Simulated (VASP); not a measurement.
Computed with PBEsol GGA, VASP's PBE PAW potentials (set 64) (plane waves; VASP).

Input for VASP

### POSCAR
```
CaF2
1.0
  0.0000000000   2.6665659975   2.6665659975
  2.6665659975   0.0000000000   2.6665659975
  2.6665659975   2.6665659975   0.0000000000
Ca F
1 2
Direct
  0.0000000000   0.0000000000   0.0000000000
  0.2500000000   0.2500000000   0.2500000000
  0.7500000000   0.7500000000   0.7500000000
```

File KPOINTS:
```
Automatic mesh
0
Gamma
6 6 6
0 0 0
```

INCAR:
```
ALGO  =  Normal
EDIFF  =  1E-7
EDIFFG  =  -0.01
ENCUT  =  600
GGA  =  PS
IBRION  =  2
ISIF  =  3
ISMEAR  =  0
LASPH  =  T
LCHARG  =  F
LREAL  =  F
LWAVE  =  F
NELM  =  100
NSW  =  40
PREC  =  Accurate
PSTRESS  =  50
SIGMA  =  0.05
SYSTEM  =  CaF2
```

POTCAR, in this order: Ca_sv F (PBE.64 set). Program: vasp_std.

Question: What does the run give for the energy per atom (σ→0), pressure, band gap (on the k-mesh)?

Answer: 
```json
{
  "energy per atom (σ→0)": "-5.956 eV/atom",
  "band gap (on the k-mesh)": "7.51 eV",
  "pressure": "5.06 GPa"
}
```

OSZICAR:
```
...
DAV:   9    -0.178683503721E+02   -0.33683E-02   -0.65996E-03   632   0.655E-01    0.131E-01
DAV:  10    -0.178690445017E+02   -0.69413E-03   -0.11614E-03   640   0.256E-01    0.346E-02
DAV:  11    -0.178690444192E+02    0.82493E-07   -0.10613E-04   640   0.982E-02    0.111E-02
DAV:  12    -0.178690498682E+02   -0.54490E-05   -0.16047E-05   616   0.366E-02    0.245E-03
DAV:  13    -0.178690501804E+02   -0.31212E-06   -0.24041E-06   760   0.125E-02    0.296E-03
DAV:  14    -0.178690498681E+02    0.31221E-06   -0.43219E-07   616   0.725E-03    0.525E-04
DAV:  15    -0.178690498625E+02    0.56020E-08   -0.23341E-08   408   0.150E-03
   1 F= -.16685609E+02 E0= -.16685609E+02  d E =-.166856E+02
```

The compound is CaF2 in the fluorite structure. It was relaxed first under an external pressure of 5 GPa.
